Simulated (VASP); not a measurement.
# Na2B (P4/mmm) in VASP: core levels with r2SCAN+rVV10

Aim: the core levels of Na2B with r2SCAN+rVV10.

All numbers are computed with VASP 6.6.1; they aren't measurements. Logs are shortened: lines on timing, memory, paths and dates and some standing lists are left out, and cuts for length are marked.

## Step 1: The undisturbed crystal

It takes space group P4/mmm (No. 123, tetragonal). Conventional cell: a = 4.078 Å, b = 4.078 Å, c = 2.686 Å, α = 90.00°, β = 90.00°, γ = 90.00°. Na (site symmetry mmm) has 4 B at 2.44 Å and 2 Na at 2.69 Å as nearest neighbours. Around B (site symmetry 4/mmm) lie 8 Na at 2.44 Å and 2 B at 2.69 Å.

The cell was built by a generator and needn't be a form met in nature.

## Step 2: Core levels, r2SCAN+rVV10 (atoms moved at random, drawn with an rms of 0.15 Å)

INCAR

```
SYSTEM = Na2B
PREC     = Accurate       ! precision mode
ENCUT    = 900            ! plane-wave cutoff, eV
EDIFF    = 1E-6           ! SCF threshold, eV
ISMEAR   = 1              ! smearing method
SIGMA    = 0.1            ! smearing width, eV
LREAL    = .False.        ! projectors in reciprocal space
LASPH    = .True.         ! aspherical terms in the spheres
NELM     = 100            ! most SCF steps
ALGO     = Normal         ! electronic algorithm
ISIF     = 2              ! what is computed and relaxed
LWAVE    = .False.        ! write WAVECAR
LCHARG   = .False.        ! write CHGCAR
METAGGA  = R2SCAN         ! meta-GGA
LMIXTAU  = .True.       
LUSE_VDW = .True.       
IVDW_NL  = 2            
BPARAM   = 11.95        
CPARAM   = 0.0093       
ICORELEVEL= 1
```

KPOINTS

```
Automatic mesh
0
Gamma
  7 7 10
  0 0 0
```

POSCAR

```
Na2B
1.0
    4.0781156900      0.0000000000      0.0000000000
    0.0000000000      4.0781156900      0.0000000000
    0.0000000000      0.0000000000      2.6864843200
Na B
2 1
Direct
   -0.0005150000      0.4706640000      0.4997400000
    0.5132680000      0.0241830000      0.5025040000
    0.0011840000     -0.0235970000      0.0241570000
```

Potentials or basis: VASP PAW PBE potentials, release 64 (Na_pv, B_h).

Command:

```console
cat potpaw_PBE.64/Na_pv/POTCAR potpaw_PBE.64/B_h/POTCAR > POTCAR
mpirun -np 1 vasp_std > vasp.out
```

OUTCAR:

```text
SYSTEM = Na2B
   PREC = Accurate
   ENCUT = 900
   EDIFF = 1E-6
   ISMEAR = 1
   LREAL = .False.
   LASPH = .True.
   NELM = 100
   ISIF = 2
   METAGGA = R2SCAN
   IVDW_NL = 2
   BPARAM = 11.95

 ion  position               nearest neighbor table
   1  0.999  0.471  0.500-   2 2.69   2 2.78
   2  0.513  0.024  0.503-   1 2.69   1 2.78
   3  0.001  0.976  0.024-

  LATTYP: Found a simple tetragonal cell.
 ALAT       =     4.0781156900
 C/A-ratio  =     0.6587562797

  Lattice vectors:

 A1 = (   4.0781156900,   0.0000000000,   0.0000000000)
 A2 = (   0.0000000000,   4.0781156900,   0.0000000000)
 A3 = (   0.0000000000,   0.0000000000,   2.6864843200)

Analysis of symmetry for initial positions (statically):
=====================================================================
 Subroutine PRICEL returns:
 Original cell was already a primitive cell.

 Routine SETGRP: Setting up the symmetry group for a
 simple tetragonal supercell.

 Subroutine GETGRP returns: Found  1 space group operations
 (whereof  1 operations were pure point group operations)
 out of a pool of 16 trial point group operations.

The static configuration has the point symmetry C_1 .

Analysis of symmetry for dynamics (positions and initial velocities):
=====================================================================
 Subroutine PRICEL returns:
 Original cell was already a primitive cell.

 Routine SETGRP: Setting up the symmetry group for a
 simple tetragonal supercell.

 Subroutine GETGRP returns: Found  1 space group operations
 (whereof  1 operations were pure point group operations)
 out of a pool of 16 trial point group operations.

The dynamic configuration has the point symmetry C_1 .

 Subroutine INISYM returns: Found  1 space group operations
 (whereof  1 operations are pure point group operations),
 and found     1 'primitive' translations

----------------------------------------------------------------------------------------

                                     Primitive cell

  volume of cell :      44.6790

  direct lattice vectors                    reciprocal lattice vectors
     4.078115690  0.000000000  0.000000000     0.245211288  0.000000000  0.000000000
     0.000000000  4.078115690  0.000000000     0.000000000  0.245211288  0.000000000
     0.000000000  0.000000000  2.686484320     0.000000000  0.000000000  0.372233701

  length of vectors
     4.078115690  4.078115690  2.686484320     0.245211288  0.245211288  0.372233701

  position of ions in fractional coordinates (direct lattice)
     0.999485000  0.470664000  0.499740000
     0.513268000  0.024183000  0.502504000
     0.001184000  0.976403000  0.024157000

  ion indices of the primitive-cell ions
   primitive index   ion index
                 1           1
                 2           2
                 3           3

----------------------------------------------------------------------------------------

 KPOINTS: Automatic mesh

Automatic generation of k-mesh.
 Grid dimensions read from file:
 generate k-points for:    7    7   10

 Generating k-lattice:

  Cartesian coordinates                     Fractional coordinates (reciprocal lattice)
     0.035030184  0.000000000  0.000000000     0.142857143  0.000000000  0.000000000
     0.000000000  0.035030184  0.000000000     0.000000000  0.142857143  0.000000000
     0.000000000  0.000000000  0.037223370     0.000000000  0.000000000  0.100000000

  Length of vectors
     0.035030184  0.035030184  0.037223370

  Shift w.r.t. Gamma in fractional coordinates (k-lattice)
     0.000000000  0.000000000  0.000000000

 Subroutine IBZKPT returns following result:
 ===========================================

 Found    246 irreducible k-points:

 Following reciprocal coordinates:
            Coordinates               Weight
  0.000000  0.000000  0.000000      1.000000
  0.142857  0.000000  0.000000      2.000000
  0.000000  0.142857  0.000000      2.000000
  0.285714  0.000000  0.000000      2.000000
  0.000000  0.285714  0.000000      2.000000
  0.428571  0.000000  0.000000      2.000000
[... 16 lines left out ...]
  0.285714  0.428571  0.000000      2.000000
  0.428571  0.428571  0.000000      2.000000
 [... further k-points ...]
   k-points           NKPTS =    246   k-points in BZ     NKDIM =    246   number of bands    NBANDS=     12
   number of dos      NEDOS =    301   number of ions     NIONS =      3
   total plane-waves  NPLWV =  44800
   dimension x,y,z NGX =    40 NGY =   40 NGZ =   28
   dimension x,y,z NGXF=    80 NGYF=   80 NGZF=   56
   ions per type =               2   1
   NGX,Y,Z   is equivalent  to a cutoff of  16.31, 16.31, 17.33 a.u.
   NGXF,Y,Z  is equivalent  to a cutoff of  32.61, 32.61, 34.65 a.u.
 SYSTEM =  Na2B
   PREC   = accura    normal or accurate (medium, high low for compatibility)
   ISTART =      0    job   : 0-new  1-cont  2-samecut
   ICHARG =      2    charge: 1-file 2-atom 10-const
   ISPIN  =      1    spin polarized calculation?
   LNONCOLLINEAR =      F non collinear calculations
   LSORBIT =      F    spin-orbit coupling
   LASPH  =      T    aspherical Exc in radial PAW
   ENCUT  =  900.0 eV  66.15 Ry    8.13 a.u.   9.98  9.98  6.57*2*pi/ulx,y,z
   NELM   =    100;   NELMIN=  2; NELMDL= -5     # of ELM steps
   EDIFF  = 0.1E-05   stopping-criterion for ELM
   LREAL  =      F    real-space projection
   EDIFFG = 0.1E-04   stopping-criterion for IOM
   NSW    =      0    number of steps for IOM
   IBRION =     -1    ionic relax: 0-MD 1-quasi-New 2-CG
   NFREE  =      0    steps in history (QN), initial steepest desc. (CG)
   ISIF   =      2    stress and relaxation
   ISYM   =      2    0-nonsym 1-usesym 2-fastsym
   POTIM  = 0.5000    time-step for ionic-motion
   TEBEG  =    0.0;   TEEND  =   0.0 temperature during run
   PSTRESS=    0.0 pullay stress
   NELECT =      17.0000    total number of electrons
   NUPDOWN=      -1.0000    fix difference up-down
   EMIN   =  10.00;   EMAX   =-10.00  energy-range for DOS
   EFERMI =   0.00;   METHOD = LEGACY
   ISMEAR =     1;   SIGMA  =   0.10  broadening in eV -4-tet -1-fermi 0-gaus
   EFERMI_NEDOS =   21; number of points for ismear=-14 and -15
   IALGO  =     38    algorithm
   IMIX   =      4    mixing-type and parameters
     AMIX     =   0.40;   BMIX     =  1.00
     AMIX_MAG =   1.60;   BMIX_MAG =  1.00
  volume/ion in A,a.u.               =      14.89       100.50
  Fermi-wavevector in a.u.,A,eV,Ry     =   1.186288  2.241759 19.147185  1.407278
  Thomas-Fermi vector in A             =   2.322464
   LORBIT       =      0    0 simple, 1 ext, 2 COOP (PROOUT), +10 PAW based schemes
   METAGGA = R2SCAN    functional components
   LHFCALC =     F    Hartree Fock is set to
   AEXX    =    0.0000 exact exchange contribution
   IVDW_NL    =     2    kernel type
   BPARAM     =11.9500
   IVDW    =     0    specifies the selected vdW correction
   LEPSILON=     F    determine dielectric tensor
   LRPA    =     F    only Hartree local field effects (RPA)
 non-spin polarized calculation
 Methfessel and Paxton  Order N= 1 SIGMA  =   0.10
  energy-cutoff  :      900.00
  volume of cell :       44.68
 maximum number of plane-waves:      2768
   NGX = 19   NGY = 19   NGZ = 13

 number of electron      17.0000006 magnetization

 Free energy of the ion-electron system (eV)
  ---------------------------------------------------
  ext. energy  EPLUGINS =         0.00000000
  ---------------------------------------------------
  free energy    TOTEN  =        -9.85217152 eV

  energy without entropy =       -9.85151814  energy(sigma->0) =       -9.85195372

 the core state eigenenergies are
   1-  1s  -1044.4553  2s    -53.8894
   2-  1s  -1044.4975  2s    -53.9218
   3-  1s   -178.2433

 E-fermi :   3.0570     XC(G=0):  -9.7722

 val. band max:        3.0567857222   @ k =   0.1429   0.0000   0.1000
 cond. band min:       3.0606302902   @ k =   0.0000   0.1429   0.1000
 fundamental gap:      0.0038445680
 Fermi energy:         3.0570041689

 k-point     1 :       0.0000    0.0000    0.0000
  band No.  band energies     occupation
      1     -21.8378      2.00000
      2     -21.8167      2.00000
      3     -21.5967      2.00000
      4     -21.5852      2.00000
      5     -21.5342      2.00000
      6     -21.4793      2.00000
      7      -5.3629      2.00000
      8       2.8851      2.03544
      9       2.9000      2.04894
     10       4.0882     -0.00000
     11       9.3358      0.00000
     12      10.2630      0.00000

 k-point     2 :       0.1429    0.0000    0.0000
  band No.  band energies     occupation
      1     -21.8336      2.00000
      2     -21.8081      2.00000
      3     -21.6123      2.00000
      4     -21.5886      2.00000
      5     -21.5324      2.00000
      6     -21.4809      2.00000
      7      -5.2386      2.00000
      8       1.9662      2.00000
      9       2.9458      2.06634
     10       4.9141     -0.00000
     11       9.3243      0.00000
     12      10.5778      0.00000

 k-point     3 :       0.0000    0.1429    0.0000
  band No.  band energies     occupation
      1     -21.8304      2.00000
      2     -21.8095      2.00000
      3     -21.6081      2.00000
      4     -21.5948      2.00000
      5     -21.5328      2.00000
      6     -21.4805      2.00000
      7      -5.2377      2.00000
      8       1.9630      2.00000
      9       2.9492      2.06294
     10       4.9095     -0.00000
     11       9.3241      0.00000
     12      10.5733      0.00000
[... 211 lines left out ...]
 k-point    18 :       0.2857    0.2857    0.0000
  band No.  band energies     occupation
      1     -21.8556      2.00000
      2     -21.7963      2.00000
      3     -21.6590      2.00000
      4     -21.5618      2.00000
      5     -21.5253      2.00000
      6     -21.4868      2.00000
      7      -4.5111      2.00000
      8       0.9774      2.00000
      9       1.5828      2.00000
     10       5.4894      0.00000
     11       9.2555      0.00000
     12      10.1785      0.00000

 k-point    19 :      -0.2857    0.2857    0.0000
  band No.  band energies     occupation
      1     -21.8692      2.00000
      2     -21.7746      2.00000
      3     -21.6714      2.00000
      4     -21.5574      2.00000
      5     -21.5254      2.00000
      6     -21.4867      2.00000
      7      -4.5110      2.00000
      8       0.9861      2.00000
      9       1.5736      2.00000
     10       5.4835      0.00000
     11       9.2552      0.00000
     12      10.1860      0.00000

 k-point    20 :       0.4286    0.2857    0.0000
  band No.  band energies     occupation
      1     -21.8620      2.00000

------------------------ aborting loop because EDIFF is reached ----------------------------------------

  FORCE on cell =-STRESS in cart. coord.  units (eV):
  Direction    XX          YY          ZZ          XY          YZ          ZX
  --------------------------------------------------------------------------------------
  -------------------------------------------------------------------------------------
  Total        6.1958460      6.1618513      3.6791585     -0.0206015      0.0682422     -0.0541255
  in kB      222.1814545    220.9624110    131.9336815     -0.7387641      2.4471469     -1.9409281
  external PRESSURE =     191.6925157 kB  Pullay stress =       0.0000000 kB

 VOLUME and BASIS-vectors are now :
 -----------------------------------------------------------------------------
  energy-cutoff  :      900.00
  volume of cell :       44.68
      direct lattice vectors                 reciprocal lattice vectors
     4.078115690  0.000000000  0.000000000     0.245211288  0.000000000  0.000000000
     0.000000000  4.078115690  0.000000000     0.000000000  0.245211288  0.000000000
     0.000000000  0.000000000  2.686484320     0.000000000  0.000000000  0.372233701

 POSITION                                       TOTAL-FORCE (eV/Angst)
 -----------------------------------------------------------------------------------
      4.07602      1.91942      1.34254         0.099065      0.570820      0.215389
      2.09317      0.09862      1.34997        -0.488806     -0.219692      0.190577
      0.00483      3.98188      0.06490         0.389741     -0.351128     -0.405966
 -----------------------------------------------------------------------------------
    total drift:                                0.002989      0.006308     -0.003408

  FREE ENERGIE OF THE ION-ELECTRON SYSTEM (eV)
  ---------------------------------------------------
  free  energy   TOTEN  =        -9.8521715155 eV

  energy  without entropy=       -9.8515181364  energy(sigma->0) =       -9.85195372
```

It took 14 min on 1 thread of Intel Xeon Platinum 8375C at 2.90GHz (Ice Lake), shared host; peak memory 0.58 GiB.

Results:

```yaml
Free_energy: -9.8522 eV
Pressure: 19.2 GPa
Largest_force: 0.663 eV/Å
Band_gap_on_the_k_mesh: none (metal or under the smearing width)
```

Forces in eV/Å, atoms in the order of the input:
```
Na   0.099  0.571  0.215
Na  -0.489 -0.220  0.191
B    0.390 -0.351 -0.406
```

Levels at points of the mesh, in eV from the Fermi level:
```
           k point  band 7  band 8  band 9  band 10  band 11  band 12
(0.00, 0.00, 0.00)   -8.42   -0.17   -0.16     1.03     6.28     7.21
(0.00, 0.00, 0.50)   -4.56   -2.73    1.34     1.36     5.99     6.07
```

Core levels (eV, on the scale of the bands):
| atom | levels |
| --- | --- |
| 1 Na | 1s -1044.5, 2s -53.9 |
| 2 Na | 1s -1044.5, 2s -53.9 |
| 3 B | 1s -178.2 |

Caveat: the PAW data sets were made with another functional, which shifts forces and pressure a little; pairwise dispersion overbinds metals, which lowers pressure and volume.
